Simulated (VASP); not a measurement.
# NaGeI3 (Pm-3m) in VASP: single point with RPBE

Aim: the single point of NaGeI3 with RPBE.

Everything below comes from runs of VASP 6.6.1. Logs are shortened: lines on timing, memory, paths and dates and some standing lists are left out, and cuts for length are marked.

### 1 The structure

It takes space group Pm-3m (No. 221, cubic). The conventional cell has a = 5.903 Å, b = 5.903 Å, c = 5.903 Å, α = 90.00°, β = 90.00°, γ = 90.00°. Na (site symmetry m-3m) is surrounded by 12 I at 4.17 Å. Ge (site symmetry m-3m) is surrounded by 6 I at 2.95 Å. Around I (site symmetry 4/mmm) lie 2 Ge at 2.95 Å.

The cell was built by a generator and needn't be a form met in nature.

### 2 Single point, RPBE

Input file INCAR:

```
SYSTEM = NaGeI3
ALGO = Normal
EDIFF = 1E-6
ENCUT = 520
GGA = RP
ISIF = 2
ISMEAR = 0
LASPH = .TRUE.
LCHARG = .FALSE.
LREAL = .FALSE.
LWAVE = .FALSE.
NBANDS = 29
NELM = 100
PREC = Accurate
SIGMA = 0.01
```

Input file KPOINTS:

```
k-points
0
G
  6 6 6
  0 0 0
```

Input file POSCAR:

```
NaGeI3
1.0
    5.9026767431      0.0000000000      0.0000000000
    0.0000000000      5.9026767431      0.0000000000
    0.0000000000      0.0000000000      5.9026767431
Na Ge I
1 1 3
Direct
    0.0000000000      0.0000000000      0.0000000000
    0.5000000000      0.5000000000      0.5000000000
    0.5000000000      0.5000000000      0.0000000000
    0.5000000000      0.0000000000      0.5000000000
    0.0000000000      0.5000000000      0.5000000000
```

Potentials or basis: VASP PAW PBE potentials, release 64 (Na_pv, Ge_d, I).

The run is started by

```bash
> cat potpaw_PBE.64/Na_pv/POTCAR potpaw_PBE.64/Ge_d/POTCAR potpaw_PBE.64/I/POTCAR > POTCAR
> mpirun -np 1 vasp_std > vasp.out
```

OUTCAR:

```text
SYSTEM = NaGeI3
   EDIFF = 1E-6
   ENCUT = 520
   GGA = RP
   ISIF = 2
   ISMEAR = 0
   LASPH = .TRUE.
   LREAL = .FALSE.
   NELM = 100
   PREC = Accurate

 ion  position               nearest neighbor table
   1  0.000  0.000  0.000-
   2  0.500  0.500  0.500-   3 2.95   4 2.95   5 2.95   3 2.95   4 2.95   5 2.95
   3  0.500  0.500  0.000-   2 2.95   2 2.95
   4  0.500  0.000  0.500-   2 2.95   2 2.95
   5  0.000  0.500  0.500-   2 2.95   2 2.95

  LATTYP: Found a simple cubic cell.
 ALAT       =     5.9026767431

  Lattice vectors:

 A1 = (   5.9026767431,   0.0000000000,   0.0000000000)
 A2 = (   0.0000000000,   5.9026767431,   0.0000000000)
 A3 = (   0.0000000000,   0.0000000000,   5.9026767431)

Analysis of symmetry for initial positions (statically):
=====================================================================
 Subroutine PRICEL returns:
 Original cell was already a primitive cell.

 Routine SETGRP: Setting up the symmetry group for a
 simple cubic supercell.

 Subroutine GETGRP returns: Found 48 space group operations
 (whereof 48 operations were pure point group operations)
 out of a pool of 48 trial point group operations.

The static configuration has the point symmetry O_h .

Analysis of symmetry for dynamics (positions and initial velocities):
=====================================================================
 Subroutine PRICEL returns:
 Original cell was already a primitive cell.

 Routine SETGRP: Setting up the symmetry group for a
 simple cubic supercell.

 Subroutine GETGRP returns: Found 48 space group operations
 (whereof 48 operations were pure point group operations)
 out of a pool of 48 trial point group operations.

The dynamic configuration has the point symmetry O_h .

 Subroutine INISYM returns: Found 48 space group operations
 (whereof 48 operations are pure point group operations),
 and found     1 'primitive' translations

----------------------------------------------------------------------------------------

                                     Primitive cell

  volume of cell :     205.6587

  direct lattice vectors                    reciprocal lattice vectors
     5.902676743  0.000000000  0.000000000     0.169414664  0.000000000  0.000000000
     0.000000000  5.902676743  0.000000000     0.000000000  0.169414664  0.000000000
     0.000000000  0.000000000  5.902676743     0.000000000  0.000000000  0.169414664

  length of vectors
     5.902676743  5.902676743  5.902676743     0.169414664  0.169414664  0.169414664

  position of ions in fractional coordinates (direct lattice)
     0.000000000  0.000000000  0.000000000
     0.500000000  0.500000000  0.500000000
     0.500000000  0.500000000  0.000000000
     0.500000000  0.000000000  0.500000000
     0.000000000  0.500000000  0.500000000

  ion indices of the primitive-cell ions
   primitive index   ion index
                 1           1
                 2           2
                 3           3
                 4           4
                 5           5

----------------------------------------------------------------------------------------

 KPOINTS: k-points

Automatic generation of k-mesh.
 Grid dimensions read from file:
 generate k-points for:    6    6    6

 Generating k-lattice:

  Cartesian coordinates                     Fractional coordinates (reciprocal lattice)
     0.028235777  0.000000000  0.000000000     0.166666667  0.000000000  0.000000000
     0.000000000  0.028235777  0.000000000     0.000000000  0.166666667  0.000000000
     0.000000000  0.000000000  0.028235777     0.000000000  0.000000000  0.166666667

  Length of vectors
     0.028235777  0.028235777  0.028235777

  Shift w.r.t. Gamma in fractional coordinates (k-lattice)
     0.000000000  0.000000000  0.000000000

 Subroutine IBZKPT returns following result:
 ===========================================

 Found     20 irreducible k-points:

 Following reciprocal coordinates:
            Coordinates               Weight
  0.000000  0.000000  0.000000      1.000000
  0.166667  0.000000  0.000000      6.000000
  0.333333  0.000000  0.000000      6.000000
  0.500000  0.000000  0.000000      3.000000
  0.166667  0.166667  0.000000     12.000000
  0.333333  0.166667  0.000000     24.000000
[... 12 lines left out ...]
  0.500000  0.500000  0.333333      6.000000
  0.500000  0.500000  0.500000      1.000000
   k-points           NKPTS =     20   k-points in BZ     NKDIM =     20   number of bands    NBANDS=     29
   number of dos      NEDOS =    301   number of ions     NIONS =      5
   total plane-waves  NPLWV = 110592
   dimension x,y,z NGX =    48 NGY =   48 NGZ =   48
   dimension x,y,z NGXF=    96 NGYF=   96 NGZF=   96
   ions per type =               1   1   3
   NGX,Y,Z   is equivalent  to a cutoff of  13.52, 13.52, 13.52 a.u.
   NGXF,Y,Z  is equivalent  to a cutoff of  27.04, 27.04, 27.04 a.u.
 SYSTEM =  NaGeI3
   PREC   = accura    normal or accurate (medium, high low for compatibility)
   ISTART =      0    job   : 0-new  1-cont  2-samecut
   ICHARG =      2    charge: 1-file 2-atom 10-const
   ISPIN  =      1    spin polarized calculation?
   LNONCOLLINEAR =      F non collinear calculations
   LSORBIT =      F    spin-orbit coupling
   LASPH  =      T    aspherical Exc in radial PAW
   ENCUT  =  520.0 eV  38.22 Ry    6.18 a.u.  10.98 10.98 10.98*2*pi/ulx,y,z
   NELM   =    100;   NELMIN=  2; NELMDL= -5     # of ELM steps
   EDIFF  = 0.1E-05   stopping-criterion for ELM
   LREAL  =      F    real-space projection
   EDIFFG = 0.1E-04   stopping-criterion for IOM
   NSW    =      0    number of steps for IOM
   IBRION =     -1    ionic relax: 0-MD 1-quasi-New 2-CG
   NFREE  =      0    steps in history (QN), initial steepest desc. (CG)
   ISIF   =      2    stress and relaxation
   ISYM   =      2    0-nonsym 1-usesym 2-fastsym
   POTIM  = 0.5000    time-step for ionic-motion
   TEBEG  =    0.0;   TEEND  =   0.0 temperature during run
   PSTRESS=    0.0 pullay stress
   NELECT =      42.0000    total number of electrons
   NUPDOWN=      -1.0000    fix difference up-down
   EMIN   =  10.00;   EMAX   =-10.00  energy-range for DOS
   EFERMI =   0.00;   METHOD = LEGACY
   ISMEAR =     0;   SIGMA  =   0.01  broadening in eV -4-tet -1-fermi 0-gaus
   EFERMI_NEDOS =   21; number of points for ismear=-14 and -15
   IALGO  =     38    algorithm
   IMIX   =      4    mixing-type and parameters
     AMIX     =   0.40;   BMIX     =  1.00
     AMIX_MAG =   1.60;   BMIX_MAG =  1.00
  volume/ion in A,a.u.               =      41.13       277.57
  Fermi-wavevector in a.u.,A,eV,Ry     =   0.964071  1.821830 12.645697  0.929433
  Thomas-Fermi vector in A             =   2.093671
   LORBIT       =      0    0 simple, 1 ext, 2 COOP (PROOUT), +10 PAW based schemes
   GGA     = RP    functional components
   LHFCALC =     F    Hartree Fock is set to
   AEXX    =    0.0000 exact exchange contribution
   IVDW    =     0    specifies the selected vdW correction
   LEPSILON=     F    determine dielectric tensor
   LRPA    =     F    only Hartree local field effects (RPA)
 non-spin polarized calculation
 Gauss-broadening in eV      SIGMA  =   0.01
  energy-cutoff  :      520.00
  volume of cell :      205.66
 maximum number of plane-waves:      5568
 NGX is ok and might be reduce to    48
   NGX = 21   NGY = 21   NGZ = 21

 number of electron      42.0000010 magnetization

 Free energy of the ion-electron system (eV)
  ---------------------------------------------------
  ext. energy  EPLUGINS =         0.00000000
  ---------------------------------------------------
  free energy    TOTEN  =       -11.96371080 eV

  energy without entropy =      -11.96371080  energy(sigma->0) =      -11.96371080

 E-fermi :   2.5558     XC(G=0):  -7.2234

 val. band max:        2.4812413468   @ k =   0.5000   0.5000   0.5000
 cond. band min:       2.9274445775   @ k =   0.5000   0.5000   0.5000
 fundamental gap:      0.4462032307
 Fermi energy:         2.5558170834

 k-point     1 :       0.0000    0.0000    0.0000
  band No.  band energies     occupation
      1     -23.2098      2.00000
      2     -23.2098      2.00000
      3     -23.2098      2.00000
      4     -22.8248      2.00000
      5     -22.8248      2.00000
      6     -22.8171      2.00000
[... 21 lines left out ...]
     28       7.4998      0.00000
     29       7.4998      0.00000

 k-point     2 :       0.1667    0.0000    0.0000
  band No.  band energies     occupation
      1     -23.2098      2.00000
      2     -23.2098      2.00000
      3     -23.2098      2.00000
      4     -22.8248      2.00000
      5     -22.8248      2.00000
      6     -22.8171      2.00000
[... 21 lines left out ...]
     28       7.6095      0.00000
     29       7.6866      0.00000

 k-point     3 :       0.3333    0.0000    0.0000
  band No.  band energies     occupation
      1     -23.2098      2.00000
      2     -23.2098      2.00000
      3     -23.2098      2.00000
      4     -22.8248      2.00000
      5     -22.8247      2.00000
      6     -22.8172      2.00000
[... 21 lines left out ...]
     28       7.8428      0.00000
     29       7.8428      0.00000

 k-point     4 :       0.5000    0.0000    0.0000
  band No.  band energies     occupation
      1     -23.2098      2.00000
      2     -23.2098      2.00000
      3     -23.2098      2.00000
      4     -22.8248      2.00000
      5     -22.8246      2.00000
      6     -22.8172      2.00000
[... 469 lines left out ...]
     28       8.5706      0.00000
     29       9.0874      0.00000

 k-point    19 :       0.5000    0.5000    0.3333
  band No.  band energies     occupation
      1     -23.2098      2.00000
      2     -23.2098      2.00000
      3     -23.2098      2.00000
      4     -22.8246      2.00000
      5     -22.8245      2.00000
      6     -22.8172      2.00000
[... 21 lines left out ...]
     28       8.3769      0.00000
     29       8.8504      0.00000

 k-point    20 :       0.5000    0.5000    0.5000
  band No.  band energies     occupation
      1     -23.2098      2.00000
      2     -23.2098      2.00000
      3     -23.2098      2.00000
      4     -22.8245      2.00000
      5     -22.8245      2.00000
      6     -22.8172      2.00000
[... 21 lines left out ...]
     28       8.6573      0.00000
     29       8.8107      0.00000

------------------------ aborting loop because EDIFF is reached ----------------------------------------

  FORCE on cell =-STRESS in cart. coord.  units (eV):
  Direction    XX          YY          ZZ          XY          YZ          ZX
  --------------------------------------------------------------------------------------
  -------------------------------------------------------------------------------------
  Total        1.1751816      1.1751816      1.1751816      0.0000000     -0.0000000      0.0000000
  in kB        9.1552156      9.1552156      9.1552156      0.0000000     -0.0000000      0.0000000
  external PRESSURE =       9.1552156 kB  Pullay stress =       0.0000000 kB

 VOLUME and BASIS-vectors are now :
 -----------------------------------------------------------------------------
  energy-cutoff  :      520.00
  volume of cell :      205.66
      direct lattice vectors                 reciprocal lattice vectors
     5.902676743  0.000000000  0.000000000     0.169414664  0.000000000  0.000000000
     0.000000000  5.902676743  0.000000000     0.000000000  0.169414664  0.000000000
     0.000000000  0.000000000  5.902676743     0.000000000  0.000000000  0.169414664

 POSITION                                       TOTAL-FORCE (eV/Angst)
 -----------------------------------------------------------------------------------
      0.00000      0.00000      0.00000         0.000000      0.000000      0.000000
      2.95134      2.95134      2.95134         0.000000      0.000000      0.000000
      2.95134      2.95134      0.00000         0.000000      0.000000      0.000000
      2.95134      0.00000      2.95134         0.000000      0.000000      0.000000
      0.00000      2.95134      2.95134         0.000000      0.000000      0.000000
 -----------------------------------------------------------------------------------
    total drift:                                0.000000     -0.000000     -0.000000

  FREE ENERGIE OF THE ION-ELECTRON SYSTEM (eV)
  ---------------------------------------------------
  free  energy   TOTEN  =       -11.9637107975 eV

  energy  without entropy=      -11.9637107975  energy(sigma->0) =      -11.96371080
```

Wall time 94 s (1 thread of Intel Xeon Platinum 8488C (Sapphire Rapids), shared host); peak memory 0.38 GiB.

What came out:

- Free energy: -11.9637 eV
- Pressure: 0.9 GPa
- Band gap on the k mesh: 0.45 eV, direct

Caveat: the PAW data sets were made with another functional, which shifts forces and pressure a little; spin-orbit coupling is left out, which moves the levels of the heavy elements.
